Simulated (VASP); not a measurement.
Here is the system:

```
La
1.0
    1.88721    -3.26874     0.00000
    1.88721     3.26874     0.00000
    0.00000     0.00000    12.06427
La
4
Direct
  0.00000   0.00000   0.50000
  0.00000   0.00000   0.00000
  0.33333   0.66667   0.25000
  0.61368   0.28034   0.75000
```

All values below come from PBE GGA, VASP's PBE PAW potentials (set 64) (plane waves; VASP). Numerical set-up: 480 eV cut-off, 10×10×4 Γ-centred mesh, first-order Methfessel-Paxton smearing of 0.10 eV, potentials La.

### Question
Which forces act on the atoms, in eV/Å?

### Answer

```json
[
 {"atom": "La1", "Fx": "-0.046", "Fy": "0.000", "Fz": "0.002"},
 {"atom": "La2", "Fx": "-0.046", "Fy": "0.000", "Fz": "-0.002"},
 {"atom": "La3", "Fx": "-0.018", "Fy": "0.002", "Fz": "0.000"},
 {"atom": "La4", "Fx": "0.110", "Fy": "-0.001", "Fz": "0.000"}
]
```

### Question
Give the stress tensor in GPa (positive for a compressed cell).

### Answer

```
 0.11  -0.22   0.00
-0.22   0.07   0.00
 0.00   0.00   0.03
```
The pressure is its mean diagonal, 0.07 GPa.

The compound is La in the dhcp structure. This cell was strained or had an atom moved on purpose.
